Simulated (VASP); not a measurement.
All values below come from LDA (Ceperley-Alder, Perdew-Zunger), VASP's LDA PAW potentials (set 64) (plane waves; VASP).

Input for VASP

**QPOINTS**
```
k-points along high-symmetry lines
13
Line-mode
Cartesian
  0.000000   0.000000   0.000000 ! GAMMA
  0.000000   0.263625   0.000000 ! X

  0.000000   0.263625   0.000000 ! X
  0.065906   0.263625   0.065906 ! U

  0.197719   0.197719   0.000000 ! K
  0.000000   0.000000   0.000000 ! GAMMA

  0.000000   0.000000   0.000000 ! GAMMA
  0.131813   0.131813   0.131813 ! L

  0.131813   0.131813   0.131813 ! L
  0.131813   0.263625   0.000000 ! W

  0.131813   0.263625   0.000000 ! W
  0.000000   0.263625   0.000000 ! X
```

### KPOINTS
```
Automatic
0
Gamma
 3 3 3
```

POSCAR:
```
Ir
1.0
  0.0000000000   7.5865198576   7.5865198576
  7.5865198576   0.0000000000   7.5865198576
  7.5865198576   7.5865198576   0.0000000000
Ir
64
Direct
  0.0000000000   0.0000000000   0.0000000000
  0.0000000000   0.0000000000   0.2500000000
  0.0000000000   0.0000000000   0.5000000000
  0.0000000000   0.0000000000   0.7500000000
  0.0000000000   0.2500000000   0.0000000000
  0.0000000000   0.2500000000   0.2500000000
  0.0000000000   0.2500000000   0.5000000000
  0.0000000000   0.2500000000   0.7500000000
  0.0000000000   0.5000000000   0.0000000000
  0.0000000000   0.5000000000   0.2500000000
  0.0000000000   0.5000000000   0.5000000000
  0.0000000000   0.5000000000   0.7500000000
  0.0000000000   0.7500000000   0.0000000000
  0.0000000000   0.7500000000   0.2500000000
  0.0000000000   0.7500000000   0.5000000000
  0.0000000000   0.7500000000   0.7500000000
  0.2500000000   0.0000000000   0.0000000000
  0.2500000000   0.0000000000   0.2500000000
  0.2500000000   0.0000000000   0.5000000000
  0.2500000000   0.0000000000   0.7500000000
  0.2500000000   0.2500000000   0.0000000000
  0.2500000000   0.2500000000   0.2500000000
  0.2500000000   0.2500000000   0.5000000000
  0.2500000000   0.2500000000   0.7500000000
  0.2500000000   0.5000000000   0.0000000000
  0.2500000000   0.5000000000   0.2500000000
  0.2500000000   0.5000000000   0.5000000000
  0.2500000000   0.5000000000   0.7500000000
  0.2500000000   0.7500000000   0.0000000000
  0.2500000000   0.7500000000   0.2500000000
  0.2500000000   0.7500000000   0.5000000000
  0.2500000000   0.7500000000   0.7500000000
  0.5000000000   0.0000000000   0.0000000000
  0.5000000000   0.0000000000   0.2500000000
  0.5000000000   0.0000000000   0.5000000000
  0.5000000000   0.0000000000   0.7500000000
  0.5000000000   0.2500000000   0.0000000000
  0.5000000000   0.2500000000   0.2500000000
  0.5000000000   0.2500000000   0.5000000000
  0.5000000000   0.2500000000   0.7500000000
  0.5000000000   0.5000000000   0.0000000000
  0.5000000000   0.5000000000   0.2500000000
  0.5000000000   0.5000000000   0.5000000000
  0.5000000000   0.5000000000   0.7500000000
  0.5000000000   0.7500000000   0.0000000000
  0.5000000000   0.7500000000   0.2500000000
  0.5000000000   0.7500000000   0.5000000000
  0.5000000000   0.7500000000   0.7500000000
  0.7500000000   0.0000000000   0.0000000000
  0.7500000000   0.0000000000   0.2500000000
  0.7500000000   0.0000000000   0.5000000000
  0.7500000000   0.0000000000   0.7500000000
  0.7500000000   0.2500000000   0.0000000000
  0.7500000000   0.2500000000   0.2500000000
  0.7500000000   0.2500000000   0.5000000000
  0.7500000000   0.2500000000   0.7500000000
  0.7500000000   0.5000000000   0.0000000000
  0.7500000000   0.5000000000   0.2500000000
  0.7500000000   0.5000000000   0.5000000000
  0.7500000000   0.5000000000   0.7500000000
  0.7500000000   0.7500000000   0.0000000000
  0.7500000000   0.7500000000   0.2500000000
  0.7500000000   0.7500000000   0.5000000000
  0.7500000000   0.7500000000   0.7500000000
```

**INCAR**
```
# general
SYSTEM           = Ir
PREC             = Accurate
ENCUT            = 400   # plane-wave cut-off (eV)
LREAL            = F   # projection in real space or not
LASPH            = T

# electronic loop
EDIFF            = 1E-7   # SCF stop (eV)
NELM             = 100   # most electronic steps
ALGO             = Normal   # blocked Davidson
LMAXMIX          = 6

# smearing
ISMEAR           = 1   # Methfessel-Paxton
SIGMA            = 0.1

# ions
IBRION           = 6
NSW              = 1   # most ionic steps
ISIF             = 2
POTIM            = 0.015
NFREE            = 2

# output
LWAVE            = F
LCHARG           = F

# other
LPHON_DISPERSION = T
```

POTCAR, in this order: Ir (LDA.64 set). Program: vasp_std.

The run wrote:

File OSZICAR:
```
       N       E                     dE             d eps       ncg     rms          rms(c)
DAV:   1     0.618337562992E+04    0.61834E+04   -0.21078E+05  2760   0.138E+03
DAV:   2    -0.180749499448E+03   -0.63641E+04   -0.61821E+04  2760   0.506E+02
DAV:   3    -0.656721020321E+03   -0.47597E+03   -0.42015E+03  3422   0.134E+02
DAV:   4    -0.698871287174E+03   -0.42150E+02   -0.40044E+02  3992   0.365E+01
DAV:   5    -0.700333633436E+03   -0.14623E+01   -0.14271E+01  3864   0.606E+00    0.138E+02
DAV:   6    -0.668418294617E+03    0.31915E+02   -0.60740E+01  3416   0.207E+01    0.564E+01
DAV:   7    -0.662086781656E+03    0.63315E+01   -0.21979E+01  3848   0.114E+01    0.113E+01
DAV:   8    -0.661643007837E+03    0.44377E+00   -0.45779E-01  3608   0.168E+00    0.112E+00
DAV:   9    -0.661624298563E+03    0.18709E-01   -0.67971E-02  3199   0.783E-01    0.274E-01
DAV:  10    -0.661624323969E+03   -0.25406E-04   -0.34565E-03  3599   0.153E-01    0.182E-01
DAV:  11    -0.661624263615E+03    0.60354E-04   -0.23507E-04  3806   0.316E-02    0.465E-03
DAV:  12    -0.661624264142E+03   -0.52663E-06   -0.64855E-06  3608   0.372E-03    0.496E-03
DAV:  13    -0.661624263978E+03    0.16385E-06   -0.11069E-06  3432   0.263E-03    0.991E-04
DAV:  14    -0.661624263977E+03    0.60390E-09   -0.96591E-08  1784   0.862E-04
   1 F= -.66162426E+03 E0= -.66163750E+03  d E =0.397125E-01
 Found     1 degrees of freedom:
       N       E                     dE             d eps       ncg     rms          rms(c)
DAV:   1    -0.661620893483E+03    0.33705E-02   -0.94046E-01  4172   0.135E+00    0.129E-01
DAV:   2    -0.661622194988E+03   -0.13015E-02   -0.13583E-02  5454   0.290E-01    0.160E-01
DAV:   3    -0.661622135785E+03    0.59203E-04   -0.53562E-04  6224   0.758E-02    0.116E-01
DAV:   4    -0.661622104433E+03    0.31352E-04   -0.66998E-05  6496   0.329E-02    0.114E-01
DAV:   5    -0.661622053362E+03    0.51071E-04   -0.21486E-04  6256   0.438E-02    0.661E-02
DAV:   6    -0.661622012527E+03    0.40835E-04   -0.13395E-04  6664   0.495E-02    0.212E-02
DAV:   7    -0.661622010990E+03    0.15371E-05   -0.30195E-05  6512   0.231E-02    0.135E-02
DAV:   8    -0.661622009171E+03    0.18190E-05   -0.52359E-06  6464   0.105E-02    0.640E-03
DAV:   9    -0.661622009137E+03    0.33819E-07   -0.11665E-06  6024   0.427E-03    0.486E-03
DAV:  10    -0.661622009009E+03    0.12840E-06   -0.74143E-07  5343   0.315E-03    0.167E-03
DAV:  11    -0.661622008970E+03    0.38730E-07   -0.86433E-08  2300   0.153E-03
   2 F= -.66162201E+03 E0= -.66163525E+03  d E =0.397111E-01
       N       E                     dE             d eps       ncg     rms          rms(c)
DAV:   1    -0.661617834265E+03    0.41747E-02   -0.33465E+00  4140   0.240E+00    0.275E-01
DAV:   2    -0.661622830202E+03   -0.49959E-02   -0.52661E-02  5635   0.581E-01    0.325E-01
DAV:   3    -0.661622489536E+03    0.34067E-03   -0.20105E-03  6352   0.170E-01    0.222E-01
DAV:   4    -0.661622337481E+03    0.15206E-03   -0.35397E-04  6544   0.762E-02    0.214E-01
DAV:   5    -0.661622210417E+03    0.12706E-03   -0.80797E-04  6368   0.945E-02    0.140E-01
DAV:   6    -0.661622026524E+03    0.18389E-03   -0.57552E-04  6568   0.101E-01    0.437E-02
DAV:   7    -0.661622015435E+03    0.11089E-04   -0.12706E-04  6520   0.475E-02    0.245E-02
DAV:   8    -0.661622010053E+03    0.53818E-05   -0.21583E-05  6440   0.203E-02    0.116E-02
DAV:   9    -0.661622009291E+03    0.76161E-06   -0.43327E-06  6583   0.894E-03    0.768E-03
DAV:  10    -0.661622009157E+03    0.13423E-06   -0.22503E-06  6096   0.522E-03    0.378E-03
DAV:  11    -0.661622008987E+03    0.16989E-06   -0.50324E-07  4760   0.346E-03    0.163E-03
DAV:  12    -0.661622008970E+03    0.17637E-07   -0.92214E-08  2298   0.126E-03
   3 F= -.66162201E+03 E0= -.66163525E+03  d E =0.397111E-01
```

OUTCAR:
```
------------------------ aborting loop because EDIFF is reached ----------------------------------------
  FORCE on cell =-STRESS in cart. coord.  units (eV):
  Direction    XX          YY          ZZ          XY          YZ          ZX
  --------------------------------------------------------------------------------------
  Total       44.9849668     44.9783803     44.9783803      0.0000000      0.0000000      0.0000000
  in kB       82.5315866     82.5195027     82.5195027      0.0000000      0.0000000      0.0000000
  external PRESSURE =      82.5235307 kB  Pullay stress =       0.0000000 kB
  volume of cell :      873.29
      direct lattice vectors                 reciprocal lattice vectors
     0.000000000  7.586519858  7.586519858    -0.065906372  0.065906372  0.065906372
     7.586519858  0.000000000  7.586519858     0.065906372 -0.065906372  0.065906372
     7.586519858  7.586519858  0.000000000     0.065906372  0.065906372 -0.065906372
 POSITION                                       TOTAL-FORCE (eV/Angst)
 -----------------------------------------------------------------------------------
     -0.01500      0.00000      0.00000         0.300769      0.000000      0.000000
      1.89663      1.89663      0.00000        -0.029326     -0.029830      0.000000
      3.79326      3.79326      0.00000        -0.005915     -0.005772      0.000000
      5.68989      5.68989      0.00000        -0.031133     -0.032011      0.000000
      1.89663      0.00000      1.89663        -0.029326      0.000000     -0.029830
      3.79326      1.89663      1.89663        -0.002250     -0.001674     -0.001674
      5.68989      3.79326      1.89663        -0.001167     -0.001740      0.000733
      7.58652      5.68989      1.89663         0.002187      0.000298     -0.000298
      3.79326      0.00000      3.79326        -0.005915      0.000000     -0.005772
      5.68989      1.89663      3.79326        -0.001167      0.000733     -0.001740
      7.58652      3.79326      3.79326         0.000329      0.000000      0.000000
      9.48315      5.68989      3.79326        -0.001072      0.000732     -0.001740
      5.68989      0.00000      5.68989        -0.031133      0.000000     -0.032011
      7.58652      1.89663      5.68989         0.002187     -0.000298      0.000298
      9.48315      3.79326      5.68989        -0.001072     -0.001740      0.000732
     11.37978      5.68989      5.68989        -0.002266     -0.001802     -0.001802
      0.00000      1.89663      1.89663         0.002187     -0.000298     -0.000298
      1.89663      3.79326      1.89663        -0.001072     -0.001740     -0.000732
      3.79326      5.68989      1.89663        -0.002266     -0.001802      0.001802
      5.68989      7.58652      1.89663        -0.031133      0.000000      0.032011
      1.89663      1.89663      3.79326        -0.001072     -0.000732     -0.001740
      3.79326      3.79326      3.79326        -0.002199      0.000000      0.000000
      5.68989      5.68989      3.79326        -0.001167     -0.000733      0.001740
      7.58652      7.58652      3.79326         0.004587      0.000000      0.000019
      3.79326      1.89663      5.68989        -0.002266      0.001802     -0.001802
      5.68989      3.79326      5.68989        -0.001167      0.001740     -0.000733
      7.58652      5.68989      5.68989         0.000571     -0.000029     -0.000029
      9.48315      7.58652      5.68989         0.000137      0.000000     -0.001478
      5.68989      1.89663      7.58652        -0.031133      0.032011      0.000000
      7.58652      3.79326      7.58652         0.004587      0.000019      0.000000
      9.48315      5.68989      7.58652         0.000137     -0.001478      0.000000
     11.37978      7.58652      7.58652        -0.012578      0.000000      0.000000
      0.00000      3.79326      3.79326         0.000329     -0.000000      0.000000
      1.89663      5.68989      3.79326        -0.001072      0.000732      0.001740
      3.79326      7.58652      3.79326        -0.005915      0.000000      0.005772
      5.68989      9.48315      3.79326        -0.001167      0.000733      0.001740
      1.89663      3.79326      5.68989        -0.001072      0.001740      0.000732
      3.79326      5.68989      5.68989        -0.002250      0.001674      0.001674
      5.68989      7.58652      5.68989         0.000138      0.000000      0.001436
      7.58652      9.48315      5.68989         0.000571      0.000029     -0.000029
      3.79326      3.79326      7.58652        -0.005915      0.005772      0.000000
      5.68989      5.68989      7.58652         0.000138      0.001436      0.000000
      7.58652      7.58652      7.58652        -0.001181      0.000000      0.000000
      9.48315      9.48315      7.58652         0.000137      0.001478      0.000000
      5.68989      3.79326      9.48315        -0.001167      0.001740      0.000733
      7.58652      5.68989      9.48315         0.000571     -0.000029      0.000029
      9.48315      7.58652      9.48315         0.000137      0.000000      0.001478
     11.37978      9.48315      9.48315        -0.002266      0.001802      0.001802
      0.00000      5.68989      5.68989         0.002187      0.000298      0.000298
      1.89663      7.58652      5.68989        -0.029326      0.000000      0.029830
      3.79326      9.48315      5.68989        -0.002250     -0.001674      0.001674
      5.68989     11.37978      5.68989        -0.001167     -0.001740     -0.000733
      1.89663      5.68989      7.58652        -0.029326      0.029830      0.000000
      3.79326      7.58652      7.58652        -0.012276      0.000000      0.000000
      5.68989      9.48315      7.58652         0.000138     -0.001436      0.000000
      7.58652     11.37978      7.58652         0.004587     -0.000019      0.000000
      3.79326      5.68989      9.48315        -0.002250      0.001674     -0.001674
      5.68989      7.58652      9.48315         0.000138      0.000000     -0.001436
      7.58652      9.48315      9.48315         0.000571      0.000029      0.000029
      9.48315     11.37978      9.48315        -0.001072      0.001740     -0.000732
      5.68989      5.68989     11.37978        -0.001167     -0.000733     -0.001740
      7.58652      7.58652     11.37978         0.004587      0.000000     -0.000019
      9.48315      9.48315     11.37978        -0.001072     -0.000732      0.001740
     11.37978     11.37978     11.37978        -0.002199      0.000000      0.000000
 -----------------------------------------------------------------------------------
    total drift:                                0.000015     -0.000000     -0.000000
  FREE ENERGIE OF THE ION-ELECTRON SYSTEM (eV)
  ---------------------------------------------------
  free  energy   TOTEN  =      -661.6220089697 eV

  energy  without entropy=     -661.6617200351  energy(sigma->0) =     -661.63524599
```
(Selected blocks of OUTCAR.)

The cell is a 4×4×4 supercell of fcc Ir, held at a compressed volume (pressure about 8.25 GPa).
